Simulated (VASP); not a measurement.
Output of a VASP run:

OUTCAR:
```
 ion  position               nearest neighbor table
   1  0.250  0.250  0.250-   3 3.19   3 3.19   3 3.19   3 3.19   2 3.69   2 3.69   2 3.69   2 3.69
                             2 3.69   2 3.69
   2  0.750  0.750  0.750-   3 3.19   3 3.19   3 3.19   3 3.19   1 3.69   1 3.69   1 3.69   1 3.69
                             1 3.69   1 3.69
   3  0.000  0.000  0.000-   1 3.19   2 3.19   2 3.19   2 3.19   2 3.19   1 3.19   1 3.19   1 3.19
  LATTYP: Found a face centered cubic cell.
 ALAT       =     7.3702435172
 Subroutine PRICEL returns:
 Original cell was already a primitive cell.
 Subroutine GETGRP returns: Found 48 space group operations
The static configuration has the point symmetry O_h .
The dynamic configuration has the point symmetry O_h .
 Subroutine INISYM returns: Found 48 space group operations
 Subroutine IBZKPT returns following result:
 Found     10 irreducible k-points:

 Following reciprocal coordinates:
            Coordinates               Weight
  0.000000  0.000000  0.000000      1.000000
  0.200000  0.000000  0.000000      8.000000
  0.400000  0.000000  0.000000      8.000000
  0.200000  0.200000  0.000000      6.000000
  0.400000  0.200000  0.000000     24.000000
 -0.400000  0.200000  0.000000     24.000000
 -0.200000  0.200000  0.000000     12.000000
  0.400000  0.400000  0.000000      6.000000
 -0.400000  0.400000  0.000000     12.000000
 -0.400000  0.400000  0.200000     24.000000
   k-points           NKPTS =     10   k-points in BZ     NKDIM =     10   number of bands    NBANDS=     16
   number of dos      NEDOS =    301   number of ions     NIONS =      3
   total plane-waves  NPLWV =  64000
   dimension x,y,z NGX =    40 NGY =   40 NGZ =   40
   dimension x,y,z NGXF=    80 NGYF=   80 NGZF=   80
   ions per type =               2   1
   PREC   = accura    normal or accurate (medium, high low for compatibility)
   ISTART =      0    job   : 0-new  1-cont  2-samecut
   ICHARG =      2    charge: 1-file 2-atom 10-const
   ISPIN  =      1    spin polarized calculation?
   LNONCOLLINEAR =      F non collinear calculations
   LSORBIT =      F    spin-orbit coupling
   INIWAV =      1    electr: 0-lowe 1-rand  2-diag
   ENCUT  =  520.0 eV  38.22 Ry    6.18 a.u.   9.69  9.69  9.69*2*pi/ulx,y,z
   NELM   =    100;   NELMIN=  2; NELMDL= -5     # of ELM steps
   EDIFF  = 0.1E-05   stopping-criterion for ELM
   LREAL  =      F    real-space projection
   NLSPLINE    = F    spline interpolate recip. space projectors
   LMAXMIX     =    2 max onsite mixed and CHGCAR
   VOSKOWN=      0    Vosko Wilk Nusair interpolation
   EDIFFG = -.2E-01   stopping-criterion for IOM
   NSW    =     60    number of steps for IOM
   NBLOCK =      1;   KBLOCK =     60    inner block; outer block
   IBRION =      2    ionic relax: 0-MD 1-quasi-New 2-CG
   NFREE  =      1    steps in history (QN), initial steepest desc. (CG)
   ISIF   =      3    stress and relaxation
   ISYM   =      2    0-nonsym 1-usesym 2-fastsym
   TEIN   =    0.0    initial temperature
   TEBEG  =    0.0;   TEEND  =   0.0 temperature during run
   SMASS  =  -3.00    Nose mass-parameter (am)
   PSTRESS=    0.0 pullay stress
   NELECT =      24.0000    total number of electrons
   EFERMI =   0.00;   METHOD = LEGACY
   ISMEAR =     0;   SIGMA  =   0.05  broadening in eV -4-tet -1-fermi 0-gaus
   IALGO  =     38    algorithm
   LDIAG  =      T    sub-space diagonalisation (order eigenvalues)
   IMIX   =      4    mixing-type and parameters
     AMIX     =   0.40;   BMIX     =  1.00
     AMIX_MAG =   1.60;   BMIX_MAG =  1.00
     AMIN     =   0.10
   GGA     = BO    functional components
   VOSKOWN =     0    Vosko Wilk Nusair interpolation
   LHFCALC =     F    Hartree Fock is set to
   LHFONE  =     F    Hartree Fock one center treatment
   AEXX    =    0.0000 exact exchange contribution
   LUSE_VDW   =     T    switch on vdW DFT
   IVDW    =     0    specifies the selected vdW correction
   LEPSILON=     F    determine dielectric tensor
   LRPA    =     F    only Hartree local field effects (RPA)
  energy-cutoff  :      520.00
  volume of cell :      100.09
...
```

OSZICAR:
```
       N       E                     dE             d eps       ncg     rms          rms(c)
DAV:   1     0.164613035164E+03    0.16461E+03   -0.11368E+04   320   0.130E+03
DAV:   2     0.693422943759E+01   -0.15768E+03   -0.15447E+03   360   0.343E+02
DAV:   3    -0.502838055382E+01   -0.11963E+02   -0.11939E+02   600   0.747E+01
DAV:   4    -0.529400017662E+01   -0.26562E+00   -0.26555E+00   440   0.107E+01
DAV:   5    -0.530889784698E+01   -0.14898E-01   -0.14898E-01   536   0.151E+00    0.591E+00
DAV:   6    -0.383860612958E+01    0.14703E+01   -0.45956E+00   376   0.893E+00    0.530E+00
DAV:   7    -0.375212229217E+01    0.86484E-01   -0.11383E+00   400   0.389E+00    0.409E+00
DAV:   8    -0.375764206790E+01   -0.55198E-02   -0.23179E-01   352   0.214E+00    0.564E-01
DAV:   9    -0.374870142731E+01    0.89406E-02   -0.69833E-02   384   0.889E-01    0.450E-01
DAV:  10    -0.375128413591E+01   -0.25827E-02   -0.51513E-03   360   0.360E-01    0.106E-01
DAV:  11    -0.375122803689E+01    0.56099E-04   -0.18415E-03   416   0.148E-01    0.268E-02
DAV:  12    -0.375129579385E+01   -0.67757E-04   -0.36045E-04   392   0.691E-02    0.485E-02
DAV:  13    -0.375129389208E+01    0.19018E-05   -0.39440E-05   392   0.226E-02    0.293E-02
DAV:  14    -0.375129261038E+01    0.12817E-05   -0.13927E-05   288   0.137E-02    0.789E-03
DAV:  15    -0.375129249342E+01    0.11695E-06   -0.55820E-07   328   0.475E-03
   1 F= -.37512925E+01 E0= -.37512925E+01  d E =-.375129E+01
```

### OUTCAR
```
------------------------ aborting loop because EDIFF is reached ----------------------------------------
  FORCE on cell =-STRESS in cart. coord.  units (eV):
  Direction    XX          YY          ZZ          XY          YZ          ZX
  --------------------------------------------------------------------------------------
  Total       -0.0095961     -0.0095961     -0.0095961     -0.0000000     -0.0000000     -0.0000000
  in kB       -0.1536107     -0.1536107     -0.1536107     -0.0000000     -0.0000000     -0.0000000
  external PRESSURE =      -0.1536107 kB  Pullay stress =       0.0000000 kB
  volume of cell :      100.09
      direct lattice vectors                 reciprocal lattice vectors
     0.000000000  3.685121759  3.685121759    -0.135680727  0.135680727  0.135680727
     3.685121759  0.000000000  3.685121759     0.135680727 -0.135680727  0.135680727
     3.685121759  3.685121759  0.000000000     0.135680727  0.135680727 -0.135680727
  FREE ENERGIE OF THE ION-ELECTRON SYSTEM (eV)
  ---------------------------------------------------
  free  energy   TOTEN  =        -3.7512924934 eV

  energy  without entropy=       -3.7512924934  energy(sigma->0) =       -3.75129249

 reached required accuracy - stopping structural energy minimisation
```
(Selected blocks of OUTCAR.)

POSCAR:
```
K2S
1
    0.0000000000     3.6851217586     3.6851217586
    3.6851217586     0.0000000000     3.6851217586
    3.6851217586     3.6851217586     0.0000000000
K S
2 1
Direct
  0.2500000000   0.2500000000   0.2500000000
  0.7500000000   0.7500000000   0.7500000000
  1.0000000000   0.0000000000   0.0000000000
```

Reconstruct the remaining input files.

This is not unique; one that fits is the input of the run itself, optB88-vdW, plane waves, VASP's PBE PAW potentials (set 64).

KPOINTS:
```
Automatic mesh
0
Gamma
  5 5 5
0 0 0
```

**INCAR**
```
EDIFFG=-0.02   ! ionic stop
NELM=100   ! most electronic steps
IBRION=2   ! conjugate gradients
EDIFF=1E-6
GGA=BO
LASPH=.True.   ! aspherical one-centre terms
PARAM1=0.1833333333
AGGAC=0.0
SIGMA=0.05   ! width (eV)
LREAL=.False.   ! projection in real space or not
PREC=Accurate
LWAVE=.False.
NSW=60   ! most ionic steps
ISMEAR=0   ! Gaussian
ALGO=Normal   ! blocked Davidson
PARAM2=0.22
ENCUT=520
LCHARG=.False.
ISIF=3
LUSE_VDW=.True.
SYSTEM=K2S
```

POTCAR, in this order: K_sv S (PBE.64 set). Program: vasp_std.

The compound is K2S in the antifluorite structure. It was relaxed first. The start is the result of an earlier pass.
